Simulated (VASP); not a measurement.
Here is the system:

```xyz
2
Lattice="0.0000 2.2672 2.2672 2.2672 0.0000 2.2672 2.2672 2.2672 0.0000" Properties=species:S:1:pos:R:3 pbc="T T T"
Hf     0.0000     0.0000     0.0000
N      2.3422     2.2672     2.2672
```

Computed with PBE GGA, VASP's PBE PAW potentials (set 64) (plane waves; VASP). Run with 600 eV cut-off, 14×14×14 Γ-centred mesh, first-order Methfessel-Paxton smearing of 0.10 eV, potentials Hf_pv N.

Problem. Give the force on each atom (eV/Å).

Solution. 
| atom | Fx | Fy | Fz |
|---|---|---|---|
| Hf1 | 0.854 | 0.000 | 0.000 |
| N2 | -0.854 | 0.000 | 0.000 |

Problem. Give the stress tensor in GPa (positive for a compressed cell).

Solution. 
```
1.92  0.00  0.00
0.00  0.07  0.00
0.00  0.00  0.07
```
The pressure is its mean diagonal, 0.69 GPa.

The compound is HfN in the rock salt structure. This cell was strained or had an atom moved on purpose. The electron count is odd and the run is not spin-polarised, which forces a metal.
